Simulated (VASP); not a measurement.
VASP runs on Ir$_{2}$RbAs$_{2}$ (space group I4/mmm) share one base input (LDA (Ceperley-Alder, Perdew-Zunger), plane waves, VASP's LDA PAW potentials (set 64)) and change the settings named in each case.

**POSCAR**
```
Rb(AsIr)2
1
   -2.0170050000     2.0170050000     7.0139940000
    2.0170050000    -2.0170050000     7.0139940000
    2.0170050000     2.0170050000    -7.0139940000
Rb As Ir
1 2 2
Direct
  0.0000000000   0.0000000000   0.0000000000
  0.3488000000   0.3488000000   0.0000000000
  0.6512000000   0.6512000000   0.0000000000
  0.7500000000   0.2500000000   0.5000000000
  0.2500000000   0.7500000000   0.5000000000
```

### KPOINTS
```
Automatic
0
Gamma
6 6 6
0 0 0
```

INCAR:
```
ALGO  =  Normal   # blocked Davidson
LASPH  =  .TRUE.   # aspherical one-centre terms
ISIF  =  2   # forces and stress, cell fixed
SYSTEM  =  Rb(AsIr)2
NELM  =  100
EDIFF  =  1E-6   # SCF stop (eV)
LWAVE  =  .FALSE.
ISMEAR  =  0   # Gaussian
LREAL  =  .FALSE.
LMAXMIX  =  6   # l cut-off of mixed one-centre charges
LCHARG  =  .FALSE.
ENCUT  =  300   # plane-wave cut-off (eV)
PREC  =  Accurate
SIGMA  =  0.272   # width (eV)
```

POTCAR, in this order: Rb_sv As Ir (LDA.64 set). Program: vasp_std.

### Question
The input is changed, and against the base run the energy per atom (σ→0) hardly moves; the pressure rises by 0.02 GPa; the largest force goes up by 0.019 eV/Å. Which change was made?
A) GGA_COMPAT = .FALSE., LNONCOLLINEAR = .TRUE., LSORBIT = .TRUE., MAGMOM = 0.0 0.0 0.0 0.0 0.0 0.0 0.0 0.0 0.0 0.0 0.0 0.0 0.0 0.0 0.0, program vasp_ncl
B) GGA = PS, POTCAR Rb_sv As Ir (PBE.64 set)
C) KPOINTS 8×8×8 Γ-centred mesh

### Answer
C, KPOINTS 8×8×8 Γ-centred mesh

At this cut-off the stress carries a Pulay error, which pulls relaxed volumes low.

The structure comes from a computed database's Ir2RbAs2 entry (I4/mmm); how it stands against other phases isn't given here. The cell was not relaxed at this level. The electron count is odd and the run is not spin-polarised, which forces a metal.
